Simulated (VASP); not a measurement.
```xyz
3
Lattice="1.6040 -2.7782 0.0000 1.6040 2.7782 0.0000 0.0000 0.0000 5.5062" Properties=species:S:1:pos:R:3 pbc="T T T"
Se     0.5282     0.9148     3.6708
Se     2.1516     0.0000     0.0000
Se     0.5282    -0.9148     1.8354
```

All values below come from PBEsol GGA, VASP's PBE PAW potentials (set 64) (plane waves; VASP 6.6.1). Numerical set-up: 500 eV cut-off, 11×11×6 Γ-centred mesh, first-order Methfessel-Paxton smearing of 0.10 eV, potentials Se.

The ions, cell shape and volume at an external pressure of 30.0 GPa are relaxed. Which structure does the run end with?

```xyz
3
Lattice="1.6392 -2.8391 0.0000 1.6392 2.8391 0.0000 0.0000 0.0000 5.3503" Properties=species:S:1:pos:R:3 pbc="T T T"
Se     0.5518     0.9558     3.5669
Se     2.1747     0.0000     0.0000
Se     0.5518    -0.9558     1.7834
```
Space group P3_121 (152) is the symmetry kept in the run; a loose tolerance would find the higher symmetry of the rhombohedral lattice.

How do energy and volume change from the first to the last step?

The energy (σ→0) changes by -50.7 meV/atom and the volume by +1.5 %, in 15 ionic steps.

The compound is Se, set up in the trigonal chain structure. In the final cell the chains have merged: each atom has six nearly equal neighbours, and the structure is almost a simple rhombohedral lattice. The small departure left from that lattice isn't resolved by this relaxation. Real selenium has already left the trigonal phase at this pressure, so the cell is hypothetical. This run relaxes it under an external pressure of 30 GPa. Symmetry was kept, so distortions that lower it aren't found.
